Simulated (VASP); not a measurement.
Input:

```yaml
crystal:
  lattice:
    - [4.96221, 0.00000, 0.00000]
    - [0.00000, 4.96221, 0.00000]
    - [0.00000, 0.00000, 3.35182]
  atoms:
    - { symbol: Mn, position: [0.00000, 0.00000, 0.00000], spin: 4.7 }
    - { symbol: Mn, position: [0.50000, 0.50000, 0.50000], spin: -4.7 }
    - { symbol: F, position: [0.30499, 0.30499, 0.00000] }
    - { symbol: F, position: [0.80499, 0.19501, 0.50000] }
    - { symbol: F, position: [0.19501, 0.80499, 0.50000] }
    - { symbol: F, position: [0.69501, 0.69501, 0.00000] }
```

Calculation: PBE GGA + U (Dudarev), VASP's PBE PAW potentials (set 64) (plane waves; VASP). Run with 520 eV cut-off, 6×6×8 Γ-centred mesh, Gaussian smearing of 0.010 eV, potentials Mn_pv F, U − J: Mn 3.90 eV.

Question: Give the direction-averaged independent-particle dielectric function (no local fields, no excitons; a broadening of 0.1 eV leaves a tail below the gap, and fine structure carries the noise of the k-mesh).

Answer: 
| ħω (eV) | ε₁ | ε₂ |
|---|---|---|
| 0.00 | 2.36 | 0.00 |
| 0.30 | 2.36 | 0.00 |
| 0.60 | 2.37 | 0.00 |
| 0.90 | 2.37 | 0.00 |
| 1.20 | 2.38 | 0.00 |
| 1.50 | 2.39 | 0.00 |
| 1.80 | 2.40 | 0.00 |
| 2.10 | 2.42 | 0.00 |
| 2.40 | 2.44 | 0.00 |
| 2.70 | 2.47 | 0.00 |
| 3.00 | 2.49 | 0.00 |
| 3.30 | 2.53 | 0.00 |
| 3.60 | 2.58 | 0.00 |
| 3.90 | 2.63 | 0.01 |
| 4.20 | 2.68 | 0.05 |
| 4.50 | 2.76 | 0.04 |
| 4.90 | 2.80 | 0.08 |
| 5.20 | 2.94 | 0.19 |
| 5.50 | 3.04 | 0.19 |
| 5.80 | 3.23 | 0.28 |
| 6.10 | 3.35 | 0.53 |
| 6.40 | 3.22 | 0.76 |
| 6.70 | 3.20 | 1.10 |
| 7.00 | 3.01 | 1.20 |
| 7.30 | 2.86 | 1.15 |
| 7.60 | 2.62 | 0.94 |
| 7.90 | 2.66 | 1.03 |
| 8.20 | 2.90 | 0.87 |
| 8.50 | 2.87 | 2.49 |
| 8.80 | 2.26 | 1.67 |
| 9.10 | 2.20 | 2.14 |
| 9.50 | 2.11 | 2.07 |
ε₂ peaks at 6.3 eV (height 1.2), 7.1 eV (height 1.6), 7.5 eV (height 1.8), 8.6 eV (height 2.6), 9.1 eV (height 2.1); ε₁(0) averages 2.36, so the electronic refractive index below the gap tends to √2.36 = 1.54.

The compound is MnF2 in the rutile structure. It was relaxed first, which changed the volume by +5 %.
